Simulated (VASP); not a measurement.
Here is a VASP 6.6.1 calculation.

INCAR

```
PREC = Accurate
ENCUT = 520
EDIFF = 1E-6
ISMEAR = 0
SIGMA = 0.1
LREAL = F
LASPH = T
NELM = 100
ALGO = Fast
ISIF = 2
LWAVE = F
LCHARG = T
GGA = PE
LELF = T
LVHAR = T
NBANDS = 38
```

Contents of KPOINTS:

```
Automatic mesh
0
Gamma
  8 8 8
```

File POSCAR:

```
Sr2YC6
1.0
    0.0000000000      3.8376185121      3.8376185121
    3.8376185121      0.0000000000      3.8376185121
    3.8376185121      3.8376185121      0.0000000000
Sr Y C
2 1 6
Direct
    0.7500000000      0.7500000000      0.7500000000
    0.2500000000      0.2500000000      0.2500000000
    0.0000000000      0.0000000000      0.0000000000
    0.6585657650      0.3414342350      0.3414342350
    0.3414342350      0.6585657650      0.3414342350
    0.3414342350      0.6585657650      0.6585657650
    0.6585657650      0.6585657650      0.3414342350
    0.3414342350      0.3414342350      0.6585657650
    0.6585657650      0.3414342350      0.6585657650
```

Potentials or basis: VASP PAW PBE potentials, release 64 (Sr_sv, Y_sv, C).

Run with:

```sh
$ cat potpaw_PBE.64/Sr_sv/POTCAR potpaw_PBE.64/Y_sv/POTCAR potpaw_PBE.64/C/POTCAR > POTCAR
$ mpirun -np 1 vasp_std > vasp.out
```

Task: Estimate the pressure.

Result: 0.5 GPa.

Task: Estimate the largest force.

Result: 0.032 eV/Å.

Forces on the atoms (eV/Å):
```
Sr   0.000  0.000  0.000
Sr   0.000  0.000  0.000
Y    0.000  0.000  0.000
C   -0.032  0.000  0.000
C    0.000 -0.032  0.000
C    0.032  0.000  0.000
C    0.000  0.000  0.032
C    0.000  0.000 -0.032
C    0.000  0.032  0.000
```

The PBE single point behind this (9 atoms in its input) took 8.2 min (wall time) on one MPI rank of Intel Xeon Platinum 8488C (Sapphire Rapids). The host was shared with other jobs.
